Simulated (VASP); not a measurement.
Calculation: LDA (Ceperley-Alder, Perdew-Zunger), VASP's LDA PAW potentials (set 64) (plane waves; VASP).

The input files of a VASP run:

### POSCAR
```
BAs
1
    4.8799238221     0.0000000000     0.0000000000
    0.0000000000     3.4561652137     0.0000000000
    0.0000000000     0.0000000000     3.3287025921
B As
2 2
Direct
  0.9986349104   0.0000000000   1.0000000000
  0.4986349104   0.5000000000   0.5000000000
  0.2513650896   0.0000000000   0.5000000000
  0.7513650896   0.5000000000   0.0000000000
```

### INCAR
```
SYSTEM = BAs
PREC = Accurate; ENCUT = 620; LREAL = .FALSE.
LASPH = .TRUE.
EDIFF = 1E-6; NELM = 100; ALGO = Normal
LMAXMIX = 4
ISMEAR = 0; SIGMA = 0.05
IBRION = 2; NSW = 30; ISIF = 3
EDIFFG = -0.01
LWAVE = .FALSE.; LCHARG = .FALSE.
LATTICE_CONSTRAINTS = .FALSE. .FALSE. .TRUE.
```

**KPOINTS**
```
Automatic mesh
0
Gamma
5 7 7
0 0 0
```

POTCAR, in this order: B As (LDA.64 set). Program: vasp_std.

Output of the run:

**OSZICAR**
```
       N       E                     dE             d eps       ncg     rms          rms(c)
DAV:   1     0.514610055712E+02    0.51461E+02   -0.77086E+03  1152   0.134E+03
DAV:   2    -0.232025706190E+02   -0.74664E+02   -0.68073E+02  1588   0.185E+02
DAV:   3    -0.270269062278E+02   -0.38243E+01   -0.37819E+01  1504   0.442E+01
DAV:   4    -0.270734029336E+02   -0.46497E-01   -0.46407E-01  1464   0.477E+00
DAV:   5    -0.270742541709E+02   -0.85124E-03   -0.85029E-03  1456   0.569E-01    0.680E+00
DAV:   6    -0.259137085069E+02    0.11605E+01   -0.23804E+00  1408   0.913E+00    0.328E+00
DAV:   7    -0.257716171487E+02    0.14209E+00   -0.34339E-01  1608   0.365E+00    0.118E+00
DAV:   8    -0.257460182574E+02    0.25599E-01   -0.39017E-02  1412   0.135E+00    0.174E-01
DAV:   9    -0.257458968753E+02    0.12138E-03   -0.17123E-03  1432   0.321E-01    0.651E-02
DAV:  10    -0.257459167282E+02   -0.19853E-04   -0.38968E-04  1428   0.112E-01    0.302E-02
DAV:  11    -0.257459066527E+02    0.10075E-04   -0.54947E-05  1436   0.523E-02    0.134E-02
DAV:  12    -0.257459066134E+02    0.39239E-07   -0.28918E-06  1340   0.126E-02
   1 F= -.25745907E+02 E0= -.25745907E+02  d E =-.257459E+02
```

OUTCAR:
```
------------------------ aborting loop because EDIFF is reached ----------------------------------------
  FORCE on cell =-STRESS in cart. coord.  units (eV):
  Direction    XX          YY          ZZ          XY          YZ          ZX
  --------------------------------------------------------------------------------------
  Total       -3.2560826     -3.7909171     -0.0100897      0.0000000      0.0000000      0.0000000
  in kB      -92.9230515   -108.1863174     -0.2879424      0.0000000      0.0000000      0.0000000
  external PRESSURE =     -67.1324371 kB  Pullay stress =       0.0000000 kB
  volume of cell :       56.14
      direct lattice vectors                 reciprocal lattice vectors
     4.879923822  0.000000000  0.000000000     0.204921232  0.000000000  0.000000000
     0.000000000  3.456165214  0.000000000     0.000000000  0.289338020  0.000000000
     0.000000000  0.000000000  3.328702592     0.000000000  0.000000000  0.300417346
  FREE ENERGIE OF THE ION-ELECTRON SYSTEM (eV)
  ---------------------------------------------------
  free  energy   TOTEN  =       -25.7459066134 eV

  energy  without entropy=      -25.7459066134  energy(sigma->0) =      -25.74590661

 reached required accuracy - stopping structural energy minimisation
```
(Selected blocks of OUTCAR.)

The compound is BAs in the zinc blende structure. This cell is a film held at an in-plane strain of +3 % and +3 %.
